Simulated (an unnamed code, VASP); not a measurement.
# Cross-check of Pt between VASP and the unnamed code, part 2 of 3

Wanted: the spread between two codes on one cell, functional and k mesh. The cell is taken from a series of runs on this material, whose earlier steps may have relaxed, scaled, displaced or heated it; both programs get it as it stands.

VASP 6.6.1 and the unnamed code.

So far: Set-up; the unnamed code: zone-centre phonons, PBEsol.

## Step 3: VASP: zone-centre phonons, PBEsol

Level of this step: PBEsol; plane waves and PAW (Pt) (VASP).

The same cell, functional, mesh and smearing now go to VASP, with its own data sets.

Lines of VASP's logs that name or quote its potential files are left out.

Contents of INCAR:

```
SYSTEM = Pt
PREC = Accurate
ENCUT = 500
EDIFF = 1E-08
NELM = 120
ISMEAR = 1
SIGMA = 0.2
LREAL = .FALSE.
ALGO = Normal
GGA = PS
NBANDS = 37
LASPH = .TRUE.
LORBIT = 11
LWAVE = .FALSE.
LCHARG = .FALSE.
ISIF = 2
IBRION = 8
GGA_COMPAT = .FALSE.
NELMDL = -8
KPAR = 2
```

Contents of POSCAR:

```
Pt
1.0
    0.0000000000     -3.7619273613      0.0000000000
   -3.7619273613      0.0000000000      0.0000000000
    0.0000000000      0.0000000000    -31.6399835200
Pt
6
Direct
    0.0000000000      0.0000000000      0.7963949260
    0.5000000000      0.5000000000      0.7964344617
    0.0000000000      0.5000000000      0.7326168013
    0.5000000000      0.0000000000      0.7326168013
    0.0000000000      0.0000000000      0.6688386766
    0.5000000000      0.5000000000      0.6687991409
```

Contents of KPOINTS:

```
Automatic mesh
0
Gamma
10 10 1
0 0 0
```

PAW data sets: Pt (PBE family, release 64).

The run is started by

```bash
$ mpirun -np 2 vasp_std
```

The program printed:

```text
[banner, memory and clock lines left out]
running    2 mpi-ranks, on    1 nodes
 distrk:  each k-point on    1 cores,    2 groups
 distr:  one band on    1 cores,    1 groups

 POSCAR found type information on POSCAR Pt
 POSCAR found :  1 types and       6 ions
|                                                                             |
|               ----> ADVICE to this user running VASP <----                  |
|                                                                             |
|     You enforced a specific xc type in the INCAR file but a different       |
|     [... a line on the potential file left out ...]
|     I HOPE YOU KNOW WHAT YOU ARE DOING!                                     |
|                                                                             |

 LDA part: xc-table for (Slater+PW92), standard interpolation
 POSCAR, INCAR and KPOINTS ok, starting setup
 FFT: planning ... GRIDC
 FFT: planning ... GRID_SOFT
 FFT: planning ... GRID
 WAVECAR not read
 entering main loop
       N       E                     dE             d eps       ncg     rms          rms(c)
DAV:   1     0.441242205553E+03    0.44124E+03   -0.22465E+04  1554   0.123E+03
DAV:   2    -0.178501834424E+01   -0.44303E+03   -0.41682E+03  2180   0.241E+02
DAV:   3    -0.392016110237E+02   -0.37417E+02   -0.35574E+02  1878   0.725E+01
DAV:   4    -0.404600733884E+02   -0.12585E+01   -0.11854E+01  2007   0.127E+01
DAV:   5    -0.404968974899E+02   -0.36824E-01   -0.36687E-01  1945   0.213E+00
DAV:   6    -0.404981590702E+02   -0.12616E-02   -0.12611E-02  2173   0.370E-01
DAV:   7    -0.404981877076E+02   -0.28637E-04   -0.28636E-04  1984   0.547E-02
DAV:   8    -0.404981892198E+02   -0.15122E-05   -0.15119E-05  2221   0.103E-02    0.294E+01
DAV:   9    -0.383930992490E+02    0.21051E+01   -0.87695E+00  1625   0.177E+01    0.187E+01
DAV:  10    -0.419824023903E+02   -0.35893E+01   -0.18158E+01  1674   0.340E+01    0.175E+01
DAV:  11    -0.381131284549E+02    0.38693E+01   -0.29124E+01  1621   0.303E+01    0.511E+00
DAV:  12    -0.378425948943E+02    0.27053E+00   -0.92350E-01  1679   0.734E+00    0.110E+00
DAV:  13    -0.378212348769E+02    0.21360E-01   -0.88581E-02  1854   0.197E+00    0.846E-01
DAV:  14    -0.378213508099E+02   -0.11593E-03   -0.90840E-03  1908   0.603E-01    0.651E-01
[...]
DAV:  27    -0.378198180079E+02   -0.70946E-06   -0.21683E-08  1198   0.374E-04    0.124E-04
DAV:  28    -0.378198182449E+02   -0.23707E-06   -0.30113E-09  1056   0.207E-04    0.704E-05
DAV:  29    -0.378198184189E+02   -0.17397E-06   -0.15321E-09  1016   0.123E-04    0.612E-05
DAV:  30    -0.378198184835E+02   -0.64573E-07   -0.12175E-09  1026   0.101E-04    0.217E-05
DAV:  31    -0.378198185260E+02   -0.42509E-07   -0.34282E-10  1000   0.525E-05    0.173E-05
DAV:  32    -0.378198185504E+02   -0.24371E-07   -0.22848E-10  1000   0.369E-05    0.712E-06
DAV:  33    -0.378198185655E+02   -0.15087E-07   -0.89730E-11   995   0.341E-05    0.420E-06
DAV:  34    -0.378198185705E+02   -0.50832E-08   -0.30834E-11   977   0.218E-05
   1 F= -.37819819E+02 E0= -.37818629E+02  d E =-.356805E-02
 Linear response reoptimize wavefunctions to high precision
DAV:   1    -0.378198185741E+02   -0.35934E-08    0.57561E-12   982   0.145E-05
DAV:   2    -0.378198185740E+02    0.13824E-09    0.80426E-12   927   0.745E-06
DAV:   3    -0.378198185740E+02   -0.29104E-10    0.15943E-11   952   0.527E-06
 Linear response DOF=           7
 Linear response progress:
  Degree of freedom:   1/  7
       N       E                     dE             d eps       ncg     rms          rms(c)
RMM:   1    -0.259092205247E+00   -0.25909E+00   -0.28111E-01  4330   0.254E+00
RMM:   2    -0.250163133446E+00    0.89291E-02   -0.52039E-03  4013   0.348E-01    0.137E-01
[...]
RMM:  16    -0.284130656711E+00   -0.21328E-06   -0.23081E-07  2707   0.162E-04    0.161E-05
RMM:  17    -0.284130859512E+00   -0.20280E-06   -0.12962E-07  2696   0.135E-04    0.134E-05
RMM:  18    -0.284130854401E+00    0.51103E-08   -0.17604E-07  2632   0.984E-05    0.545E-06
RMM:  19    -0.284130870246E+00   -0.15845E-07   -0.60597E-08  2689   0.100E-04    0.339E-06
RMM:  20    -0.284130866372E+00    0.38737E-08   -0.89735E-08  2469   0.918E-05    0.158E-06
 first order change of Fermi-energy   0.14647E+00
 force on displaced ion       1 direction 3 :  -0.000  -0.000  -5.425
 Linear response progress:
  Degree of freedom:   3/  7
       N       E                     dE             d eps       ncg     rms          rms(c)
RMM:   1    -0.259068553128E+00   -0.25907E+00   -0.28087E-01  4328   0.254E+00
RMM:   2    -0.250165609951E+00    0.89029E-02   -0.52052E-03  4010   0.348E-01    0.137E-01
RMM:   3    -0.250068991831E+00    0.96618E-04   -0.24265E-04  4065   0.758E-02    0.797E-02
RMM:   4    -0.250210295193E+00   -0.14130E-03   -0.33507E-04  4104   0.810E-02    0.668E-02
RMM:   5    -0.250231290342E+00   -0.20995E-04   -0.99688E-05  4113   0.400E-02    0.436E-02
RMM:   6    -0.250211004759E+00    0.20286E-04   -0.15144E-05  4131   0.156E-02    0.190E-02
RMM:   7    -0.250193012787E+00    0.17992E-04   -0.82920E-06  4072   0.126E-02    0.339E-03
RMM:   8    -0.250184738282E+00    0.82745E-05   -0.63347E-07  4162   0.288E-03    0.131E-03
RMM:   9    -0.250180957827E+00    0.37805E-05   -0.12496E-08  4182   0.140E-03    0.826E-04
[...]
RMM:  10    -0.284152798327E+00    0.89505E-05   -0.31825E-07  2457   0.227E-03    0.170E-03
RMM:  11    -0.284150404832E+00    0.23935E-05   -0.10544E-07  2472   0.104E-03    0.536E-04
RMM:  12    -0.284147483010E+00    0.29218E-05   -0.67105E-07  2546   0.443E-04    0.299E-04
RMM:  13    -0.284147630030E+00   -0.14702E-06   -0.15257E-06  2597   0.268E-04    0.613E-05
RMM:  14    -0.284148019602E+00   -0.38957E-06   -0.80253E-07  2663   0.184E-04    0.501E-05
RMM:  15    -0.284148554705E+00   -0.53510E-06   -0.45755E-07  2734   0.192E-04    0.309E-05
RMM:  16    -0.284148741684E+00   -0.18698E-06   -0.19679E-07  2781   0.168E-04    0.206E-05
RMM:  17    -0.284148938001E+00   -0.19632E-06   -0.11134E-07  2820   0.173E-04    0.137E-05
RMM:  18    -0.284148958596E+00   -0.20595E-07   -0.14461E-07  2746   0.127E-04    0.492E-06
RMM:  19    -0.284148959067E+00   -0.47109E-09    0.25748E-08  2734   0.123E-04    0.403E-06
 first order change of Fermi-energy   0.14356E+00
 force on displaced ion       2 direction 3 :  -0.000   0.000  -5.400
 Linear response progress:
  Degree of freedom:   5/  7
       N       E                     dE             d eps       ncg     rms          rms(c)
RMM:   1    -0.261384917944E+00   -0.26138E+00   -0.27707E-01  4847   0.247E+00
RMM:   2    -0.250289684952E+00    0.11095E-01   -0.58243E-03  4009   0.342E-01    0.158E-01
RMM:   3    -0.250023844530E+00    0.26584E-03   -0.47611E-04  3961   0.921E-02    0.893E-02
RMM:   4    -0.250193198447E+00   -0.16935E-03   -0.51215E-04  4173   0.900E-02    0.333E-02
RMM:   5    -0.250201181696E+00   -0.79832E-05   -0.48510E-05  4100   0.285E-02    0.221E-02
RMM:   6    -0.250183800620E+00    0.17381E-04   -0.20442E-05  4004   0.197E-02    0.356E-03
RMM:   7    -0.250174500468E+00    0.93002E-05   -0.29390E-06  4108   0.542E-03    0.229E-03
RMM:   8    -0.250170069310E+00    0.44312E-05    0.81272E-07  4168   0.199E-03    0.103E-03
RMM:   9    -0.250161431159E+00    0.86382E-05   -0.13944E-07  4200   0.759E-04    0.307E-04
RMM:  10    -0.250157121320E+00    0.43098E-05    0.17812E-07  4199   0.441E-04    0.112E-04
RMM:  11    -0.250156993322E+00    0.12800E-06    0.10751E-07  4311   0.201E-04    0.808E-05
RMM:  12    -0.250157030614E+00   -0.37292E-07   -0.34577E-08  4431   0.141E-04    0.205E-05
RMM:  13    -0.250156999702E+00    0.30912E-07   -0.67549E-08  4586   0.106E-04    0.483E-06
RMM:  14    -0.250156997994E+00    0.17072E-08   -0.27822E-08  4675   0.911E-05    0.382E-06
 first order change of Fermi-energy  -0.73408E-02
 force on displaced ion       3 direction 1 : -16.943   0.000   0.000
 Linear response progress:
  Degree of freedom:   6/  7
       N       E                     dE             d eps       ncg     rms          rms(c)
RMM:   1    -0.261401750936E+00   -0.26140E+00   -0.27714E-01  4838   0.247E+00
RMM:   2    -0.250305473909E+00    0.11096E-01   -0.58459E-03  4010   0.342E-01    0.158E-01
RMM:   3    -0.250038581289E+00    0.26689E-03   -0.47473E-04  3959   0.921E-02    0.890E-02
RMM:   4    -0.250208728812E+00   -0.17015E-03   -0.51081E-04  4159   0.896E-02    0.224E-02
RMM:   5    -0.250215899872E+00   -0.71711E-05   -0.49481E-05  4077   0.304E-02    0.245E-02
RMM:   6    -0.250201452562E+00    0.14447E-04   -0.15543E-05  4076   0.185E-02    0.375E-03
RMM:   7    -0.250190246652E+00    0.11206E-04   -0.14237E-06  4077   0.490E-03    0.145E-03
RMM:   8    -0.250183669739E+00    0.65769E-05   -0.15146E-07  4181   0.155E-03    0.126E-03
RMM:   9    -0.250176913273E+00    0.67565E-05   -0.98099E-09  4190   0.802E-04    0.326E-04
RMM:  10    -0.250172452109E+00    0.44612E-05   -0.17355E-07  4180   0.419E-04    0.807E-05
RMM:  11    -0.250172253475E+00    0.19863E-06   -0.58954E-07  4330   0.173E-04    0.428E-05
RMM:  12    -0.250172229484E+00    0.23991E-07   -0.36137E-07  4455   0.106E-04    0.290E-05
RMM:  13    -0.250172156334E+00    0.73150E-07   -0.13330E-07  4526   0.892E-05    0.686E-06
RMM:  14    -0.250172168398E+00   -0.12064E-07   -0.15055E-07  4711   0.767E-05    0.217E-06
RMM:  15    -0.250172188020E+00   -0.19621E-07   -0.70436E-08  4497   0.720E-05    0.880E-07
RMM:  16    -0.250172188179E+00   -0.15985E-09   -0.63850E-08  3428   0.704E-05    0.337E-07
 first order change of Fermi-energy  -0.10362E-02
 force on displaced ion       3 direction 2 :   0.000 -16.913   0.000
 Linear response progress:
  Degree of freedom:   7/  7
       N       E                     dE             d eps       ncg     rms          rms(c)
RMM:   1    -0.288522897072E+00   -0.28852E+00   -0.25253E-01  4936   0.247E+00
RMM:   2    -0.278502031450E+00    0.10021E-01   -0.54499E-03  4014   0.341E-01    0.225E-01
RMM:   3    -0.282177626174E+00   -0.36756E-02   -0.26884E-03  4185   0.194E-01    0.651E-01
RMM:   4    -0.279362648529E+00    0.28150E-02   -0.29570E-04  4074   0.684E-02    0.398E-01
RMM:   5    -0.278286909047E+00    0.10757E-02   -0.60409E-04  4399   0.930E-02    0.222E-02
RMM:   6    -0.278294028503E+00   -0.71195E-05   -0.15007E-05  4135   0.162E-02    0.197E-02
RMM:   7    -0.278269948420E+00    0.24080E-04   -0.76874E-06  4159   0.103E-02    0.351E-03
RMM:   8    -0.278265953155E+00    0.39953E-05   -0.65452E-07  4178   0.346E-03    0.289E-03
RMM:   9    -0.278263166260E+00    0.27869E-05   -0.16355E-07  4189   0.185E-03    0.882E-04
RMM:  10    -0.278262134642E+00    0.10316E-05   -0.73111E-08  4240   0.612E-04    0.521E-04
RMM:  11    -0.278260672470E+00    0.14622E-05   -0.25530E-07  4318   0.385E-04    0.273E-04
RMM:  12    -0.278261352989E+00   -0.68052E-06   -0.63123E-07  4404   0.179E-04    0.131E-04
RMM:  13    -0.278261529129E+00   -0.17614E-06   -0.61564E-07  4546   0.163E-04    0.864E-05
RMM:  14    -0.278261602631E+00   -0.73502E-07   -0.37205E-07  4641   0.154E-04    0.841E-05
RMM:  15    -0.278261616380E+00   -0.13749E-07   -0.37635E-07  4882   0.193E-04    0.352E-05
RMM:  16    -0.278261447056E+00    0.16932E-06   -0.37768E-07  4788   0.142E-04    0.164E-05
RMM:  17    -0.278261385760E+00    0.61296E-07   -0.16420E-07  4736   0.998E-05    0.170E-05
RMM:  18    -0.278261369260E+00    0.16500E-07   -0.73193E-08  4707   0.778E-05    0.107E-05
RMM:  19    -0.278261382892E+00   -0.13632E-07   -0.32426E-08  4834   0.818E-05    0.590E-06
RMM:  20    -0.278261404761E+00   -0.21869E-07   -0.27525E-08  4845   0.872E-05    0.206E-06
RMM:  21    -0.278261402615E+00    0.21464E-08   -0.34686E-08  4120   0.595E-05    0.116E-06
 first order change of Fermi-energy  -0.19104E-03
 force on displaced ion       3 direction 3 :   0.000   0.000 -12.646
 Linear response finished
```

[end of part 2 of 3]

[Lines on the potential files, build, host, timing and source positions are cut from VASP's logs without a mark.]

[Logs are printed without paths, hosts, clocks, repeated set-up lines and the standing remarks that a program may print on its own settings, such as how far it seeks lower states.]

[Hosts, paths, dates, database ids (printed as entryN), source tags and the programs' standing remarks are cut or masked in the printed files.]

[VASP runs that did not converge can be left out without a line of their own.]
